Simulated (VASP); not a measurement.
# Si8GeSb3S2 in VASP: further runs

Si8GeSb3S2 is run at these levels: PBE+D3(BJ); tasks: molecular dynamics.

All numbers are computed with VASP 6.6.1; they aren't measurements. Logs are shortened: lines on timing, memory, paths and dates and some standing lists are left out, and cuts for length are marked.

## 1. The cell of the first run

The cell holds a disordered packing, 14 atoms: a = 6.985 Å, b = 6.848 Å, c = 7.102 Å, α = 93.62°, β = 90.10°, γ = 90.67°.

## 2. Molecular dynamics, PBE+D3(BJ)

Contents of INCAR:

```
SYSTEM = Si8GeSb3S2
PREC     = Normal         ! precision mode
ENCUT    = 350            ! plane-wave cutoff, eV
EDIFF    = 1E-5           ! SCF threshold, eV
ISMEAR   = -1             ! smearing method
SIGMA    = 0.0655         ! smearing width, eV
LREAL    = .FALSE.        ! projectors in reciprocal space
LASPH    = .TRUE.         ! aspherical terms in the spheres
NELM     = 120            ! most SCF steps
ALGO     = Normal         ! electronic algorithm
ISIF     = 2              ! what is computed and relaxed
LWAVE    = .FALSE.        ! write WAVECAR
LCHARG   = .FALSE.        ! write CHGCAR
GGA      = PE             ! functional
IVDW     = 12             ! dispersion correction
ISYM     = -1           
IBRION   = 0              ! ionic algorithm
NSW      = 40             ! ionic steps
POTIM    = 3.0            ! step
TEBEG    = 760.0        
TEEND    = 760.0        
NELMIN   = 4            
RANDOM_SEED= 33357 0 0    
MDALGO   = 3            
LANGEVIN_GAMMA= 30 30 30 30  
GGA_COMPAT= .FALSE.      
MAXMIX   = 40
```

Contents of KPOINTS:

```
explicit points
1
Reciprocal
  0.25000000   0.25000000   0.25000000 1
```

Contents of POSCAR:

```
Si8GeSb3S2
1.0
    6.9844320000     -0.0408370000     -0.0068710000
   -0.0408370000      6.8442120000     -0.2202700000
   -0.0068710000     -0.2202700000      7.0988770000
Ge S Sb Si
1 2 3 8
Direct
    0.4237555177      0.5220821118      0.7270691500
    0.6648073076      0.4960462899      0.4594686210
    0.2154926138      0.6343291333      0.2323783488
    0.0642582102      0.2706707428      0.5898548698
    0.1143437012      0.3244822830      0.0380302115
    0.9351588664      0.9591099094      0.1643079107
    0.2021756299      0.7528952300      0.5532445492
    0.4683368949      0.8151603232      0.0825034815
    0.8661710868      0.6967919898      0.6263743138
    0.4955045660      0.1431810994      0.1566799552
    0.4728100670      0.9889236963      0.4958559291
    0.7912846535      0.0461811077      0.5192582011
    0.3295908746      0.9658212645      0.8013532765
    0.7768672676      0.6256587852      0.0235963675
```

Potentials or basis: VASP PAW PBE potentials, release 64 (Ge_d, S, Sb, Si).

On the command line:

```console
$ cat potpaw_PBE.64/Ge_d/POTCAR potpaw_PBE.64/S/POTCAR potpaw_PBE.64/Sb/POTCAR potpaw_PBE.64/Si/POTCAR > POTCAR
$ mpirun -np 1 vasp_std > vasp.out
```

OUTCAR:

```text
SYSTEM = Si8GeSb3S2
   PREC = Normal
   ENCUT = 350
   EDIFF = 1E-5
   ISMEAR = -1
   LREAL = .FALSE.
   LASPH = .TRUE.
   NELM = 120
   ISIF = 2
   GGA = PE
   IVDW = 12
   ISYM = -1
   IBRION = 0
   NSW = 40
   POTIM = 3.0
   TEBEG = 760.0
   NELMIN = 4
 IVDW          = 12

 ion  position               nearest neighbor table
   1  0.424  0.522  0.727-   2 2.54   7 2.59   4 3.15
   2  0.665  0.496  0.459-   9 2.24   1 2.54
   3  0.215  0.634  0.232-   7 2.37   8 2.43   5 2.55   6 3.04
   4  0.064  0.271  0.590-  12 2.47   1 3.15   5 3.20   9 3.24  13 3.24   7 3.45   6 3.69
   5  0.114  0.324  0.038-   3 2.55   6 2.97  10 3.09  14 3.16   4 3.20  13 3.27
   6  0.935  0.959  0.164-  14 2.66  12 2.75   5 2.97   3 3.04  10 3.33   8 3.43   4 3.69
   7  0.202  0.753  0.553-   3 2.37  13 2.38   9 2.44  11 2.52   1 2.59   4 3.45
   8  0.468  0.815  0.083-  10 2.28   3 2.43  13 2.50  14 2.55  11 3.10   6 3.43
   9  0.866  0.697  0.626-   2 2.24   7 2.44  12 2.61  14 2.96   4 3.24
  10  0.496  0.143  0.157-   8 2.28  11 2.69  13 2.96   5 3.09   6 3.33
  11  0.473  0.989  0.496-  12 2.26  13 2.40   7 2.52  10 2.69   8 3.10
  12  0.791  0.046  0.519-  11 2.26   4 2.47   9 2.61   6 2.75
  13  0.330  0.966  0.801-   7 2.38  11 2.40   8 2.50  10 2.96   4 3.24   5 3.27
  14  0.777  0.626  0.024-   8 2.55   6 2.66   9 2.96   5 3.16

IMPORTANT INFORMATION: All symmetrisations will be switched off!
NOSYMM: (Re-)initialisation of all symmetry stuff for point group C_1.

----------------------------------------------------------------------------------------

                                     Primitive cell

  volume of cell :     338.9960

  direct lattice vectors                    reciprocal lattice vectors
     6.984432000 -0.040837000 -0.006871000     0.143180754  0.000859628  0.000165258
    -0.040837000  6.844212000 -0.220270000     0.000859628  0.146260071  0.004539114
    -0.006871000 -0.220270000  7.098877000     0.000165258  0.004539114  0.141008355

  length of vectors
     6.984554763  6.847877367  7.102296864     0.143183430  0.146333014  0.141081491

  position of ions in fractional coordinates (direct lattice)
     0.423755518  0.522082112  0.727069150
     0.664807308  0.496046290  0.459468621
     0.215492614  0.634329133  0.232378349
     0.064258210  0.270670743  0.589854870
     0.114343701  0.324482283  0.038030212
     0.935158866  0.959109909  0.164307911
     0.202175630  0.752895230  0.553244549
     0.468336895  0.815160323  0.082503481
     0.866171087  0.696791990  0.626374314
     0.495504566  0.143181099  0.156679955
     0.472810067  0.988923696  0.495855929
     0.791284654  0.046181108  0.519258201
     0.329590875  0.965821265  0.801353277
     0.776867268  0.625658785  0.023596367

  ion indices of the primitive-cell ions
   primitive index   ion index
                 1           1
                 2           2
                 3           3
                 4           4
                 5           5
                 6           6
                 7           7
                 8           8
                 9           9
                10          10
                11          11
                12          12
                13          13
                14          14

----------------------------------------------------------------------------------------

 KPOINTS: explicit points

Read explicit list of k-points.

 Found      1 k-points:

 Following reciprocal coordinates:
            Coordinates               Weight
  0.250000  0.250000  0.250000      1.000000
   k-points           NKPTS =      1   k-points in BZ     NKDIM =      1   number of bands    NBANDS=     44
   number of dos      NEDOS =    301   number of ions     NIONS =     14
   total plane-waves  NPLWV =  36864
   dimension x,y,z NGX =    32 NGY =   32 NGZ =   36
   dimension x,y,z NGXF=    64 NGYF=   64 NGZF=   72
   ions per type =               1   2   3   8
   NGX,Y,Z   is equivalent  to a cutoff of   7.62,  7.77,  8.43 a.u.
   NGXF,Y,Z  is equivalent  to a cutoff of  15.23, 15.54, 16.85 a.u.
 SYSTEM =  Si8GeSb3S2
   PREC   = normal    normal or accurate (medium, high low for compatibility)
   ISTART =      0    job   : 0-new  1-cont  2-samecut
   ICHARG =      2    charge: 1-file 2-atom 10-const
   ISPIN  =      1    spin polarized calculation?
   LNONCOLLINEAR =      F non collinear calculations
   LSORBIT =      F    spin-orbit coupling
   LASPH  =      T    aspherical Exc in radial PAW
   ENCUT  =  350.0 eV  25.72 Ry    5.07 a.u.  10.65 10.45 10.83*2*pi/ulx,y,z
   NELM   =    120;   NELMIN=  4; NELMDL= -5     # of ELM steps
   EDIFF  = 0.1E-04   stopping-criterion for ELM
   LREAL  =      F    real-space projection
   EDIFFG = 0.1E-03   stopping-criterion for IOM
   NSW    =     40    number of steps for IOM
   IBRION =      0    ionic relax: 0-MD 1-quasi-New 2-CG
   NFREE  =      0    steps in history (QN), initial steepest desc. (CG)
   ISIF   =      2    stress and relaxation
   ISYM   =     -1    0-nonsym 1-usesym 2-fastsym
   POTIM  = 3.0000    time-step for ionic-motion
   TEBEG  =  760.0;   TEEND  = 760.0 temperature during run
   PSTRESS=    0.0 pullay stress
   NELECT =      73.0000    total number of electrons
   NUPDOWN=      -1.0000    fix difference up-down
   EMIN   =  10.00;   EMAX   =-10.00  energy-range for DOS
   EFERMI =   0.00;   METHOD = LEGACY
   ISMEAR =    -1;   SIGMA  =   0.07  broadening in eV -4-tet -1-fermi 0-gaus
   EFERMI_NEDOS =   21; number of points for ismear=-14 and -15
   IALGO  =     38    algorithm
   IMIX   =      4    mixing-type and parameters
     AMIX     =   0.40;   BMIX     =  1.00
     AMIX_MAG =   1.60;   BMIX_MAG =  1.00
  volume/ion in A,a.u.               =      24.21       163.40
  Fermi-wavevector in a.u.,A,eV,Ry     =   0.981260  1.854313 13.100668  0.962872
  Thomas-Fermi vector in A             =   2.112253
   LORBIT       =      0    0 simple, 1 ext, 2 COOP (PROOUT), +10 PAW based schemes
   GGA     = PE    functional components
   LHFCALC =     F    Hartree Fock is set to
   AEXX    =    0.0000 exact exchange contribution
   IVDW    =    12    specifies the selected vdW correction
   LEPSILON=     F    determine dielectric tensor
   LRPA    =     F    only Hartree local field effects (RPA)
 molecular dynamics for ions
 non-spin polarized calculation
  energy-cutoff  :      350.00
  volume of cell :      339.00
 maximum number of plane-waves:      5043
   NGX = 21   NGY = 21   NGZ = 21

--------------------------------------- Ionic step        1  -------------------------------------------

 number of electron      72.9999961 magnetization

 Free energy of the ion-electron system (eV)
  ---------------------------------------------------
  ext. energy  EPLUGINS =         0.00000000
  ---------------------------------------------------
  free energy    TOTEN  =       -62.77643232 eV

  energy without entropy =      -62.68252381  energy(sigma->0) =      -62.72947806

------------------------ aborting loop because EDIFF is reached ----------------------------------------

 Edisp (eV)   -4.79970

 E8    (eV) :    -2.0262

  FORCE on cell =-STRESS in cart. coord.  units (eV):
  Direction    XX          YY          ZZ          XY          YZ          ZX
  --------------------------------------------------------------------------------------
  -------------------------------------------------------------------------------------
  Total      -7.29063    -2.41239   -14.47885     7.98725     4.57686     8.64667
  in kB     -34.45727   -11.40155   -68.43058    37.74969    21.63134    40.86625
  external pressure =      -38.10 kB  Pullay stress =        0.00 kB

 VOLUME and BASIS-vectors are now :
 -----------------------------------------------------------------------------
  energy-cutoff  :      350.00
  volume of cell :      339.00
      direct lattice vectors                 reciprocal lattice vectors
     6.984432000 -0.040837000 -0.006871000     0.143180754  0.000859628  0.000165258
    -0.040837000  6.844212000 -0.220270000     0.000859628  0.146260071  0.004539114
    -0.006871000 -0.220270000  7.098877000     0.000165258  0.004539114  0.141008355
[... 148 lines left out ...]
  energy  without entropy=      -67.6098951789  energy(sigma->0) =      -67.65781109

  ENERGY OF THE ELECTRON-ION-THERMOSTAT SYSTEM (eV)
  ---------------------------------------------------
% ion-electron   TOTEN  =       -67.705727  see above
  kinetic energy EKIN   =         1.227914
  kin. lattice  EKIN_LAT=         0.000000  (temperature  678.54 K)
  nose potential ES     =         0.000000
  nose kinetic   EPS    =         0.000000
  ---------------------------------------------------
  total energy   ETOTAL =       -66.477813 eV

[... ionic steps 4 to 37 ...]

--------------------------------------- Ionic step       38  -------------------------------------------

 number of electron      72.9999882 magnetization

------------------------ aborting loop because EDIFF is reached ----------------------------------------

 Edisp (eV)   -4.85192

 E8    (eV) :    -2.0490

  FORCE on cell =-STRESS in cart. coord.  units (eV):
  Direction    XX          YY          ZZ          XY          YZ          ZX
  --------------------------------------------------------------------------------------
  -------------------------------------------------------------------------------------
  Total      -7.29247    -5.68086   -13.29275     6.27472     1.65953     6.18675
  in kB     -34.46601   -26.84912   -62.82475    29.65586     7.84334    29.24007
  external pressure =      -41.38 kB  Pullay stress =        0.00 kB
[... 97 lines left out ...]
  ENERGY OF THE ELECTRON-ION-THERMOSTAT SYSTEM (eV)
  ---------------------------------------------------
% ion-electron   TOTEN  =       -68.113337  see above
  kinetic energy EKIN   =         1.079527
  kin. lattice  EKIN_LAT=         0.000000  (temperature  596.54 K)
  nose potential ES     =         0.000000
  nose kinetic   EPS    =         0.000000
  ---------------------------------------------------
  total energy   ETOTAL =       -67.033810 eV

--------------------------------------- Ionic step       40  -------------------------------------------

 number of electron      72.9999858 magnetization

 Free energy of the ion-electron system (eV)
  ---------------------------------------------------
  ext. energy  EPLUGINS =         0.00000000
  ---------------------------------------------------
  free energy    TOTEN  =       -63.29933832 eV

  energy without entropy =      -63.20441764  energy(sigma->0) =      -63.25187798

 E-fermi :   5.5279     XC(G=0):  -9.3006

 val. band max:        5.0273678105   @ k =   0.2500   0.2500   0.2500
 cond. band min:       5.5287720432   @ k =   0.2500   0.2500   0.2500
 fundamental gap:      0.5014042327
 Fermi energy:         5.5278684262

 k-point     1 :       0.2500    0.2500    0.2500
  band No.  band energies     occupation
      1     -19.4817      2.00000
      2     -19.4700      2.00000
      3     -19.4455      2.00000
      4     -19.4200      2.00000
      5     -19.4148      2.00000
      6      -8.5703      2.00000
[... 81 lines left out ...]
  FREE ENERGIE OF THE ION-ELECTRON SYSTEM (eV)
  ---------------------------------------------------
  free  energy   TOTEN  =       -68.1306613924 eV

  energy  without entropy=      -68.0357407124  energy(sigma->0) =      -68.08320105

  ENERGY OF THE ELECTRON-ION-THERMOSTAT SYSTEM (eV)
  ---------------------------------------------------
% ion-electron   TOTEN  =       -68.130661  see above
  kinetic energy EKIN   =         1.131423
  kin. lattice  EKIN_LAT=         0.000000  (temperature  625.22 K)
  nose potential ES     =         0.000000
  nose kinetic   EPS    =         0.000000
  ---------------------------------------------------
  total energy   ETOTAL =       -66.999239 eV
```

Wall time 4.6 min (1 thread of Intel Xeon Platinum 8559C (Emerald Rapids), shared host); peak memory 0.23 GiB.

Results:

| Quantity | Value |
| --- | --- |
| Dispersion energy per atom | -0.345 eV |

The path:
```csv
step,potential energy change (eV),largest force (eV/Å),pressure (GPa),volume (Å³),temperature (K)
1,0.0000,2.1144,-3.81,339.00,713
2,-0.0714,1.8822,-3.88,339.00,700
3,-0.1296,1.9004,-3.87,339.00,679
4,-0.1795,1.7762,-3.80,339.00,662
5,-0.2595,1.6384,-3.79,339.00,770
6,-0.3285,1.4876,-3.73,339.00,869
7,-0.4017,1.4496,-3.70,339.00,902
8,-0.5071,1.3398,-3.79,339.00,1007
9,-0.6028,1.1588,-3.88,339.00,977
10,-0.6461,1.0737,-3.84,339.00,883
11,-0.6922,1.1087,-3.81,339.00,841
12,-0.7242,1.2168,-3.83,339.00,816
13,-0.7725,1.2829,-3.71,339.00,867
14,-0.8619,1.1917,-3.49,339.00,984
15,-0.9035,1.1109,-3.31,339.00,1027
16,-0.9221,1.1529,-3.05,339.00,1075
17,-0.9016,1.4385,-2.86,339.00,1187
18,-0.8419,1.8529,-2.55,339.00,1127
19,-0.8099,2.0044,-2.41,339.00,1054
20,-0.7710,2.0400,-2.34,339.00,973
21,-0.7303,1.9868,-2.27,339.00,906
22,-0.7355,1.6706,-2.37,339.00,822
23,-0.7265,1.7030,-2.56,339.00,676
24,-0.6934,1.8007,-2.58,339.00,657
25,-0.6744,1.8737,-2.75,339.00,747
26,-0.6807,1.8357,-2.90,339.00,784
27,-0.6664,1.7833,-3.15,339.00,737
28,-0.6472,1.7220,-3.40,339.00,668
29,-0.6136,1.7440,-3.45,339.00,615
30,-0.5747,1.7643,-3.52,339.00,528
31,-0.5704,1.7328,-3.64,339.00,557
32,-0.5694,1.6366,-3.79,339.00,547
33,-0.5414,1.6086,-4.01,339.00,470
34,-0.5335,1.6601,-4.17,339.00,457
35,-0.5096,1.7191,-4.21,339.00,505
36,-0.5175,1.7558,-4.19,339.00,521
37,-0.5340,1.7613,-4.20,339.00,565
38,-0.5448,1.7092,-4.14,339.00,612
39,-0.5372,1.6480,-4.02,339.00,597
40,-0.5545,1.4626,-3.90,339.00,625
```

Caveat: the cutoff is under 1.25 times the usual one of these potentials, so pressure, stress and relaxed cells hold a basis-set (Pulay) error; spin-orbit coupling is left out, which moves the levels of the heavy elements.

## 3. Molecular dynamics, PBE+D3(BJ)

Contents of INCAR:

```
ALGO = Normal
EDIFF = 1E-5
ENCUT = 350
GGA = PE
GGA_COMPAT = False
IBRION = 0
ISIF = 2
ISMEAR = -1
ISYM = -1
IVDW = 12
LANGEVIN_GAMMA = 30 30 30 30
LASPH = True
LCHARG = False
LREAL = False
LWAVE = False
MAXMIX = 40
MDALGO = 3
NELM = 120
NELMIN = 4
NSW = 40
POTIM = 3.0
PREC = Normal
RANDOM_SEED = 33359 0 0
SIGMA = 0.05
TEBEG = 300.0
TEEND = 300.0
```

KPOINTS is that of step 2.

Contents of POSCAR:

```
Si8GeSb3S2
1.0
    6.9844320000     -0.0408370000     -0.0068710000
   -0.0408370000      6.8442120000     -0.2202700000
   -0.0068710000     -0.2202700000      7.0988770000
Ge S Sb Si
1 2 3 8
Direct
    0.4633648279      0.5145404118      0.7816523095
    0.7338122373      0.5635378035      0.5623266970
    0.3201772783      0.5937165672      0.2425753323
    0.0409149907      0.2903136979      0.5835889114
    0.0647098460      0.3806364010      0.0294421283
    0.9342885878      0.0294875685      0.2268976723
    0.2841221358      0.7512945291      0.5260279209
    0.5031494688      0.7956898792      0.0691172971
    0.8942369550      0.8018569335      0.6850343632
    0.5569454529      0.1572038202      0.2829802845
    0.4113380423      0.0916284732      0.5430665185
    0.6452250043      0.0468903898      0.7854139787
    0.3599023089      0.1134471484      0.0143085746
    0.8258853197      0.6659837736      0.0285407618
```

Potentials or basis: VASP PAW PBE potentials, release 64 (Ge_d, S, Sb, Si).

On the command line:

```console
$ cat potpaw_PBE.64/Ge_d/POTCAR potpaw_PBE.64/S/POTCAR potpaw_PBE.64/Sb/POTCAR potpaw_PBE.64/Si/POTCAR > POTCAR
$ mpirun -np 1 vasp_std > vasp.out
```

It took 4.2 min on 1 thread of Intel Xeon Platinum 8559C (Emerald Rapids), shared host; peak memory 0.23 GiB.

Results (log left out):

```
Dispersion energy per atom : -0.350 eV
```

Step by step:
| step | potential energy change (eV) | largest force (eV/Å) | pressure (GPa) | volume (Å³) | temperature (K) |
| --- | --- | --- | --- | --- | --- |
| 1 | 0.0000 | 2.0574 | -3.27 | 339.00 | 288 |
| 2 | 0.0089 | 2.0630 | -3.42 | 339.00 | 277 |
| 3 | -0.0526 | 1.8584 | -3.66 | 339.00 | 332 |
| 4 | -0.1400 | 1.4463 | -3.96 | 339.00 | 357 |
| 5 | -0.2197 | 1.3344 | -4.18 | 339.00 | 327 |
| 6 | -0.2777 | 1.3314 | -4.35 | 339.00 | 325 |
| 7 | -0.3160 | 1.2933 | -4.44 | 339.00 | 314 |
| 8 | -0.3482 | 1.1922 | -4.45 | 339.00 | 348 |
| 9 | -0.3726 | 1.1062 | -4.47 | 339.00 | 379 |
| 10 | -0.3959 | 1.1609 | -4.46 | 339.00 | 329 |
| 11 | -0.4242 | 1.2707 | -4.45 | 339.00 | 292 |
| 12 | -0.4588 | 1.3129 | -4.47 | 339.00 | 347 |
| 13 | -0.4985 | 1.3468 | -4.48 | 339.00 | 442 |
| 14 | -0.5472 | 1.3448 | -4.38 | 339.00 | 467 |
| 15 | -0.5797 | 1.3305 | -4.25 | 339.00 | 434 |
| 16 | -0.6041 | 1.2722 | -4.14 | 339.00 | 407 |
| 17 | -0.6124 | 1.1908 | -3.99 | 339.00 | 389 |
| 18 | -0.6170 | 1.1212 | -3.82 | 339.00 | 355 |
| 19 | -0.6272 | 1.1786 | -3.68 | 339.00 | 322 |
| 20 | -0.6495 | 1.2558 | -3.58 | 339.00 | 326 |
| 21 | -0.6726 | 1.3045 | -3.51 | 339.00 | 298 |
| 22 | -0.7023 | 1.2728 | -3.53 | 339.00 | 258 |
| 23 | -0.7540 | 1.1192 | -3.54 | 339.00 | 253 |
| 24 | -0.8066 | 0.8559 | -3.53 | 339.00 | 268 |
| 25 | -0.8515 | 0.7831 | -3.52 | 339.00 | 318 |
| 26 | -0.8889 | 0.7919 | -3.56 | 339.00 | 364 |
| 27 | -0.9161 | 0.7825 | -3.55 | 339.00 | 398 |
| 28 | -0.9327 | 0.7705 | -3.51 | 339.00 | 437 |
| 29 | -0.9243 | 0.8366 | -3.43 | 339.00 | 430 |
| 30 | -0.9019 | 1.1933 | -3.27 | 339.00 | 409 |
| 31 | -0.8729 | 1.5178 | -3.14 | 339.00 | 379 |
| 32 | -0.8357 | 1.9289 | -2.97 | 339.00 | 335 |
| 33 | -0.8089 | 2.1647 | -2.83 | 339.00 | 302 |
| 34 | -0.8018 | 2.2069 | -2.72 | 339.00 | 272 |
| 35 | -0.8224 | 2.0042 | -2.66 | 339.00 | 238 |
| 36 | -0.8513 | 1.6653 | -2.70 | 339.00 | 229 |
| 37 | -0.8795 | 1.3424 | -2.73 | 339.00 | 238 |
| 38 | -0.9145 | 0.9647 | -2.82 | 339.00 | 252 |
| 39 | -0.9409 | 0.8463 | -2.98 | 339.00 | 273 |
| 40 | -0.9579 | 0.8472 | -3.12 | 339.00 | 300 |

Caveat: the cutoff is under 1.25 times the usual one of these potentials, so pressure, stress and relaxed cells hold a basis-set (Pulay) error; spin-orbit coupling is left out, which moves the levels of the heavy elements.
